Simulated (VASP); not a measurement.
VASP runs on Ni₃Al (L1_2) share one base input (PBE GGA, plane waves, VASP's PBE PAW potentials (set 64)) and change the settings named in each case.

INCAR:
```
SYSTEM=Ni3Al
PREC=Accurate; ENCUT=400; LREAL=.FALSE.
LASPH=.TRUE.
EDIFF=1E-6; NELM=100; ALGO=Normal
LMAXMIX=4
ISMEAR=1; SIGMA=0.1
GGA=PE
MAGMOM=0.0 0.5 0.5 0.5
ISPIN=2
ISIF=2
LWAVE=.FALSE.; LCHARG=.FALSE.; LORBIT=10
```

### POSCAR
```
Ni3Al
1
    3.5017940000     0.0000000000     0.0000000000
    0.0000000000     3.5058800000     0.0000000000
    0.0000000000     0.0000000000     3.6196940000
Al Ni
1 3
Direct
  0.0000000000   0.0000000000   0.0000000000
  0.0000000000   0.5000000000   0.5000000000
  0.5000000000   0.0000000000   0.5000000000
  0.5231620000   0.5000000000   0.0000000000
```

File KPOINTS:
```
Automatic mesh
0
Gamma
8 8 8
0 0 0
```

POTCAR, in this order: Al Ni (PBE.64 set). Program: vasp_std.

```tsv
change	E (eV/atom)	P (GPa)	largest force (eV/Å)	moment (μB)	−TS (eV)	electronic steps
base run	-5.4614	4.09	0.751	0.71	-0.0002	16
NBANDS = 17	-5.4611	3.96	0.748	0.67	0.0001	22
NBANDS = 18	-5.4614	3.92	0.748	0.69	-0.0001	19
NBANDS = 25	___	___	___	___	___	___
NBANDS = 42	-5.4614	3.96	0.751	0.71	-0.0003	16
```

Problem. Some entries are withheld; supply them.

Solution. 
- NBANDS = 25, E (eV/atom): -5.4614
- NBANDS = 25, P (GPa): 4.02
- NBANDS = 25, largest force (eV/Å): 0.751
- NBANDS = 25, moment (μB): 0.71
- NBANDS = 25, −TS (eV): -0.0003
- NBANDS = 25, electronic steps: 16

The compound is Ni3Al in a distorted L1_2 structure: the cubic cell is strained to an orthorhombic one, and one Ni atom is displaced from its ideal site. Neither was relaxed, so the pressure and forces are not those of equilibrium L1_2 Ni3Al. The base run and those with 25 and 42 bands agree in energy, largest force and moment; their pressures differ by about 0.1 GPa, which is numerical scatter and not a physical effect of the added empty bands.
